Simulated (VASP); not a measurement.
A convergence study with VASP on TlBr (CsCl type): a few settings are varied, all else stays as given below, so the limit is that of these other settings. The cell's lengths are 1 % over those of the tabulated start and one atom is moved, so it is off equilibrium.

```xyz
2
Lattice="4.0299 0.0000 0.0000 0.0000 4.0299 0.0000 0.0000 0.0000 4.0299" Properties=species:S:1:pos:R:3 pbc="T T T"
Tl     0.0000     0.0000     0.0000
Br     2.0756     2.0149     2.0149
```

Computed with PBE GGA, VASP's PBE PAW potentials (set 64) (plane waves; VASP). The last row used: 900 eV cut-off, 5×5×5 Γ-centred mesh, Gaussian smearing of 0.050 eV, potentials Tl Br.

Unless said otherwise, spin-orbit coupling is left out, though it shifts the bands of the heavy elements here. Gaps are read on the run's mesh. The 5×5×5 Γ-centred mesh leaves out the zone boundary, where TlBr has its band edges (at X), so all gaps below are wider than the true PBE gap; only their change with the settings is meaningful. Energies of different potentials or hybrids have different zeros.

```csv
setting,E (eV/atom),pressure (GPa),gap on the mesh (eV),plane waves
"ENCUT = 300, POTCAR Tl_d Br",-2.7731,0.10,2.634,792
"ENCUT = 400, POTCAR Tl_d Br",-2.7719,0.28,2.634,1213
"ENCUT = 520, POTCAR Tl_d Br",-2.7719,0.32,2.635,1791
"ENCUT = 700, POTCAR Tl_d Br",-2.7719,0.36,2.635,2778
"ENCUT = 900, POTCAR Tl_d Br",-2.7719,0.36,2.635,4036
"ENCUT = 300, POTCAR Tl Br",-2.7910,-0.03,2.628,792
"ENCUT = 400, POTCAR Tl Br",-2.7909,-0.06,2.628,1213
"ENCUT = 520, POTCAR Tl Br",-2.7910,-0.03,2.629,1791
"ENCUT = 700, POTCAR Tl Br",-2.7910,-0.04,2.629,2778
"ENCUT = 900, POTCAR Tl Br",-2.7910,-0.03,2.629,4036
```

Left out are rungs that failed or repeat a setting and relaxations that didn't move; long series are thinned to 24 rows.

The compound is TlBr in the CsCl type structure. The cell was not relaxed at this level, it is distorted from the ideal structure.
